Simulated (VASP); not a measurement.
Computed with PBE GGA, VASP's PBE PAW potentials (set 64) (plane waves; VASP 6.6.1).

VASP ran on this input.

KPOINTS:
```
K-points
0
Gamma
  1 1 1
0 0 0
```

POSCAR:
```
O47Si24
1
   10.0113140830     0.0000000000     0.0000000000
   -5.0056570414     8.6700525770     0.0000000000
    0.0000000000     0.0000000000    10.9995283732
Si O
24 47
Direct
  0.2623401734   0.2626317694   0.9988947900
  0.2295598351   0.9971384530   0.1662582985
  0.9917883809   0.2375822672   0.3270060334
  0.2549241728   0.2590666423   0.4968240621
  0.2442815787   0.9943037311   0.6661973688
  0.9992568170   0.2357425617   0.8335915627
  0.2670487314   0.7667026910   0.0019116055
  0.2378880256   0.5007186858   0.1649509689
  0.9977092574   0.7364019958   0.3348205003
  0.2633487814   0.7553833866   0.4966914145
  0.2413482252   0.4958243175   0.6658261201
  0.0040156452   0.7439589128   0.8349590770
  0.7640697725   0.2643689023   0.0001914978
  0.7364316021   0.9980471414   0.1628772818
  0.4912628490   0.2380227851   0.3314671805
  0.7585516275   0.2659679876   0.5063993233
  0.7358393156   0.9990696687   0.6681773204
  0.5025276658   0.2391435462   0.8334791735
  0.7630224715   0.7632566516   0.9981416840
  0.7350434296   0.5029101815   0.1689792008
  0.5019357124   0.7346861366   0.3304541910
  0.7639082427   0.7643570456   0.5003221109
  0.7412116646   0.5048996862   0.6701100270
  0.5006506178   0.7367651629   0.8339064972
  0.1240249891   0.2118755383   0.3956535951
  0.2921895134   0.4222530594   0.0611571688
  0.0760509213   0.3726620813   0.2269655153
  0.2056895813   0.1298176126   0.1039362394
  0.3557802417   0.0781535187   0.2793182371
  0.1280597022   0.2048716668   0.8962277600
  0.3081736102   0.4205415391   0.5637766354
  0.0809445916   0.3610093713   0.7234577348
  0.2235725233   0.1232925730   0.5884479191
  0.4221362408   0.2917934936   0.9371224967
  0.3742881203   0.0793358000   0.7698306507
  0.1304352876   0.7085580649   0.3938338043
  0.2992615101   0.9260955447   0.0688205396
  0.0704777625   0.8658821315   0.2271859264
  0.2087649642   0.6317991557   0.1043777796
  0.4236403284   0.7901191162   0.4334294625
  0.3714566378   0.5734748400   0.2694538145
  0.1357436558   0.7168642369   0.8970872873
  0.2984909297   0.9109822466   0.5682837676
  0.0802514101   0.8758607025   0.7289232862
  0.2048914257   0.6151412729   0.5944230147
  0.4254446545   0.7937706677   0.9389220965
  0.3699922573   0.5767014506   0.7712295214
  0.6056017692   0.2161743254   0.4192598217
  0.7860787403   0.4188024829   0.0682419445
  0.5694010645   0.3760292010   0.2347253895
  0.7082752087   0.1308151603   0.1041178701
  0.9029339319   0.2865954489   0.4253792486
  0.8722092328   0.0742645059   0.2654175633
  0.6318562509   0.2091822593   0.8960362008
  0.8033010304   0.4290084470   0.5690655909
  0.5800222096   0.3718725719   0.7288782592
  0.7073344939   0.1307228310   0.6065083480
  0.9248253307   0.2984525600   0.9354791728
  0.8676404316   0.0754733399   0.7730877368
  0.6319816204   0.7060803680   0.3946441185
  0.7911653656   0.9236773000   0.0569984546
  0.5781859392   0.8683915961   0.2269711467
  0.7070810926   0.6320351685   0.1044567056
  0.9256342226   0.7963614961   0.4397348694
  0.8637431994   0.5752305300   0.2760845063
  0.6298600836   0.7036298215   0.8938508838
  0.7922610298   0.9237598347   0.5627293180
  0.5753515631   0.8689141134   0.7289620023
  0.7071966964   0.6295702638   0.6031721315
  0.9260738794   0.7981376095   0.9391115184
  0.8726061590   0.5835347707   0.7746046559
```

INCAR:
```
SYSTEM = O47Si24
PREC = Normal
ENCUT = 400
EDIFF = 1E-6
NELM = 100
ALGO = Fast
LREAL = Auto
LASPH = .TRUE.
ISMEAR = 0
SIGMA = 0.05
GGA = PE
LWAVE = .TRUE.
LCHARG = .FALSE.
NELMIN = 4
ISYM = 0
NELECT = 377.0
ISPIN = 2
NUPDOWN = 1
LORBIT = 11
LHYPERFINE = .TRUE.
```

POTCAR, in this order: Si O (PBE.64 set). Program: vasp_gam. Read from the step before: WAVECAR. The INCAR's line for the spin-polarised start is left out here.

Output

**OSZICAR**
```
       N       E                     dE             d eps       ncg     rms          rms(c)
DAV:   1    -0.561509892516E+03   -0.56151E+03   -0.13267E-05  1113   0.193E-02    0.303E-03
RMM:   2    -0.561509892473E+03    0.43350E-07   -0.36211E-06   716   0.441E-03    0.214E-03
RMM:   3    -0.561509892245E+03    0.22843E-06   -0.54211E-07   683   0.157E-03    0.118E-03
RMM:   4    -0.561509892072E+03    0.17285E-06   -0.53671E-07   677   0.125E-03
   1 F= -.56150989E+03 E0= -.56150989E+03  d E =-.360314E-14  mag=     1.0000
```

**OUTCAR**
```
------------------------ aborting loop because EDIFF is reached ----------------------------------------
  FORCE on cell =-STRESS in cart. coord.  units (eV):
  Direction    XX          YY          ZZ          XY          YZ          ZX
  --------------------------------------------------------------------------------------
  Total      -35.7495229    -31.1826593    -34.6612641     -1.3024291      1.1673732      3.1713413
  in kB      -59.9920842    -52.3283271    -58.1658524     -2.1856358      1.9589954      5.3218997
  external PRESSURE =     -56.8287546 kB  Pullay stress =       0.0000000 kB
  volume of cell :      954.74
      direct lattice vectors                 reciprocal lattice vectors
    10.011314083  0.000000000  0.000000000     0.099886987  0.057669777  0.000000000
    -5.005657041  8.670052577  0.000000000     0.000000000  0.115339554  0.000000000
     0.000000000  0.000000000 10.999528373     0.000000000  0.000000000  0.090912989
 POSITION                                       TOTAL-FORCE (eV/Angst)
 -----------------------------------------------------------------------------------
      1.31173      2.27703     10.98737        -0.009130     -0.028880     -0.006345
     -2.69314      8.64524      1.82876         0.007115     -0.024441      0.002977
      8.73985      2.05985      3.59691         0.001627     -0.002039      0.054351
      1.25533      2.24612      5.46483        -0.038598      0.027884     -0.001653
     -2.53156      8.62067      7.32786        -0.006367     -0.043229      0.007479
      8.82383      2.04390      9.16911        -0.019794     -0.004792     -0.060160
     -1.16434      6.64735      0.02103         0.009524      0.017778     -0.030494
     -0.12485      4.34126      1.81438        -0.022178      0.018505     -0.007660
      6.30220      6.38464      3.68287         0.012068      0.002191      0.003710
     -1.14472      6.54921      5.46337        -0.012658     -0.038759      0.031973
     -0.06571      4.29882      7.32377         0.001496     -0.011033     -0.007938
     -3.68380      6.45016      9.18416        -0.009586      0.007629     -0.014073
      6.32600      2.29209      0.00211         0.010179      0.006317      0.014999
      2.37677      8.65312      1.79157         0.016267      0.001651     -0.002019
      3.72673      2.06367      3.64598         0.032678     -0.006662      0.026185
      6.26275      2.30596      5.57015         0.007371     -0.014622      0.016650
      2.36572      8.66199      7.34964        -0.016182     -0.003664     -0.020556
      3.83389      2.07339      9.16788        -0.010443      0.015168     -0.029792
      3.81826      6.61748     10.97909         0.006297      0.004930     -0.052497
      4.84135      4.36026      1.85869        -0.000105      0.012709      0.009145
      1.34745      6.36977      3.63484         0.012046      0.013327      0.036129
      3.82162      6.62702      5.50331         0.005086      0.017225      0.016521
      4.89315      4.37751      7.37089         0.015904      0.025246      0.010328
      1.32418      6.38779      9.17258         0.008827     -0.009241     -0.015242
      0.18108      1.83697      4.35200         0.036385      0.013471      0.034167
      0.81155      3.66096      0.67270         0.006910     -0.005606      0.002287
     -1.10405      3.23100      2.49651         0.011658      0.034572     -0.019425
      1.40940      1.12553      1.14325        -0.011700      0.015512     -0.002690
      3.17062      0.67760      3.07237        -0.015432     -0.013808     -0.010692
      0.25653      1.77625      9.85808         0.026109     -0.013748      0.026784
      0.98014      3.64612      6.20128         0.004583     -0.021522     -0.004407
     -0.99673      3.12997      7.95769        -0.005286      0.006808      0.005156
      1.62109      1.06895      6.47265         0.002004     -0.023872     -0.007718
      2.76552      2.52986     10.30791        -0.018181      0.017695      0.008408
      3.34999      0.68785      8.46777         0.016742      0.019701     -0.005294
     -2.24097      6.14324      4.33199         0.001628     -0.012316      0.001299
     -1.63972      8.02930      0.75699        -0.010026     -0.007447      0.021756
     -3.62873      7.50724      2.49894         0.020409      0.025800     -0.027701
     -1.07256      5.47773      1.14811         0.013330     -0.021533      0.027477
      0.28613      6.85037      4.76752         0.009797      0.015253     -0.015264
      0.84815      4.97206      2.96386         0.012871     -0.027416     -0.018578
     -2.22940      6.21525      9.86754         0.001444     -0.012523      0.002737
     -1.57178      7.89826      6.25085        -0.010190      0.032765      0.024701
     -3.58084      7.59376      8.01781         0.022099      0.017025     -0.007754
     -1.02795      5.33331      6.53837         0.016234     -0.031095      0.001192
      0.28592      6.88203     10.32770         0.030120      0.005160     -0.009085
      0.81734      5.00003      8.48316        -0.025497      0.026154      0.007032
      4.98077      1.87424      4.61166        -0.021977      0.007029      0.001916
      5.77330      3.63104      0.75063         0.015348     -0.000496     -0.004238
      3.81818      3.26019      2.58187         0.029991      0.016646     -0.017835
      6.43595      1.13417      1.14525        -0.028574      0.014858      0.005162
      7.60496      2.48480      4.67897        -0.012757      0.000483      0.003964
      8.36022      0.64388      2.91947        -0.008512     -0.002794     -0.003988
      5.27862      1.81362      9.85598        -0.006832     -0.001362      0.006937
      5.89463      3.71953      6.25945        -0.004082      0.005327     -0.010866
      3.94532      3.22415      8.01732        -0.025811     -0.000708      0.021224
      6.42699      1.13337      6.67131        -0.004227      0.009168     -0.032236
      7.76477      2.58760     10.28983        -0.024106      0.006222      0.017499
      8.30843      0.65436      8.50360        -0.009195     -0.004349      0.004200
      2.79257      6.12175      4.34090         0.005703     -0.026529     -0.000593
      3.29699      8.00833      0.62696        -0.000843     -0.012658     -0.002209
      1.44153      7.52900      2.49658        -0.027138      0.008080     -0.011847
      3.91506      5.47978      1.14897        -0.000733     -0.006034      0.002566
      5.28050      6.90450      4.83688        -0.009019      0.018958     -0.007654
      5.76780      4.98728      3.03680        -0.021411     -0.024588     -0.037379
      2.78360      6.10051      9.83194         0.002684      0.027240      0.011606
      3.30755      8.00905      6.18976         0.002409     -0.014989     -0.000233
      1.41054      7.53353      8.01824         0.011359     -0.027497      0.028427
      3.92856      5.45841      6.63461         0.001888     -0.002662      0.011783
      5.27601      6.91990     10.32978        -0.016308     -0.011090      0.009295
      5.81496      5.05928      8.52029         0.014690     -0.000479     -0.011908
 -----------------------------------------------------------------------------------
    total drift:                                0.045656      0.029622     -0.010702
  FREE ENERGIE OF THE ION-ELECTRON SYSTEM (eV)
  ---------------------------------------------------
  free  energy   TOTEN  =      -561.5098920717 eV

  energy  without entropy=     -561.5098920717  energy(sigma->0) =     -561.50989207

 total charge

# of ion       s       p       d       tot
------------------------------------------
    1        0.635   0.976   0.000   1.611
    2        0.636   0.969   0.000   1.605
    3        0.634   0.972   0.000   1.606
    4        0.657   0.938   0.000   1.595
    5        0.635   0.977   0.000   1.612
    6        0.635   0.969   0.000   1.604
    7        0.634   0.971   0.000   1.605
    8        0.635   0.974   0.000   1.609
    9        0.636   0.973   0.000   1.609
   10        0.636   0.982   0.000   1.618
   11        0.635   0.968   0.000   1.603
   12        0.636   0.976   0.000   1.612
   13        0.633   0.969   0.000   1.602
...
```
(Selected blocks of OUTCAR.)

This is a single-point run with ions and cell held fixed; its electronic loop converged, and forces of up to 0.06 eV/Å remain. At this cut-off the stress carries a Pulay error, which pulls relaxed volumes low. The cell is charged, with a uniform compensating background.  The supercell is sampled at Γ alone, which is coarse: total energies, pressure and levels can be off, energies of defects by several tenths of an eV. The run has a spin-polarised start.

The cell is a supercell of α-quartz with one oxygen vacancy, charge +1. The two Si atoms beside the vacancy carry similar spin moments, so this is the unpuckered state, not the puckered E′ centre with its spin on one Si.
